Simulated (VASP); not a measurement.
Calculation: vdW-DF-cx, VASP's PBE PAW potentials (set 64) (plane waves; VASP).

VASP input:

**POSCAR**
```
EuS
1.0
  0.0000000000   2.9553715060   2.9553715060
  2.9553715060   0.0000000000   2.9553715060
  2.9553715060   2.9553715060   0.0000000000
Eu S
1 1
Cart
  0.0000000000   0.0000000000   0.0000000000
  2.9553715060   2.9553715060   2.9553715060
```

**INCAR**
```
AGGAC = 0.0
ALGO = Normal
EDIFF = 1E-7
ENCUT = 520
GGA = CX
ISIF = 2
ISMEAR = 0
LASPH = .TRUE.
LCHARG = .FALSE.
LMAXMIX = 6
LREAL = .FALSE.
LUSE_VDW = .TRUE.
LWAVE = .FALSE.
NELM = 100
PREC = Accurate
SIGMA = 0.05
SYSTEM = EuS
```

KPOINTS:
```
Automatic mesh
0
Gamma
8 8 8
0 0 0
```

POTCAR, in this order: Eu_2 S (PBE.64 set). Program: vasp_std.

The 4f electrons are frozen in the core of the lanthanide potential, so 4f levels, which can set the real gap, and their magnetism are missing.

What does the run give for the energy per atom (σ→0), pressure, band gap (on the k-mesh)?

```json
{
 "energy per atom (σ→0)": "-3.521 eV/atom",
 "band gap (on the k-mesh)": "2.00 eV",
 "pressure": "-3.27 GPa"
}
```

### OSZICAR
```
...
DAV:   7    -0.703893519940E+01   -0.15192E-01   -0.15361E-01  1097   0.264E+00    0.304E+00
DAV:   8    -0.704123001869E+01   -0.22948E-02   -0.21827E-02   989   0.101E+00    0.129E-01
DAV:   9    -0.704153219980E+01   -0.30218E-03   -0.72627E-04   848   0.229E-01    0.116E-01
DAV:  10    -0.704179808684E+01   -0.26589E-03   -0.39021E-04   838   0.150E-01    0.733E-02
DAV:  11    -0.704179005468E+01    0.80322E-05   -0.64543E-05  1030   0.523E-02    0.189E-02
DAV:  12    -0.704179099554E+01   -0.94085E-06   -0.29912E-06   797   0.144E-02    0.102E-02
DAV:  13    -0.704179097111E+01    0.24432E-07   -0.79127E-07  1097   0.760E-03
   1 F= -.70417910E+01 E0= -.70417910E+01  d E =-.229627E-11
```

The compound is EuS in the rock salt structure. This cell is one point of a volume scan, at 1.06 of the reference volume.
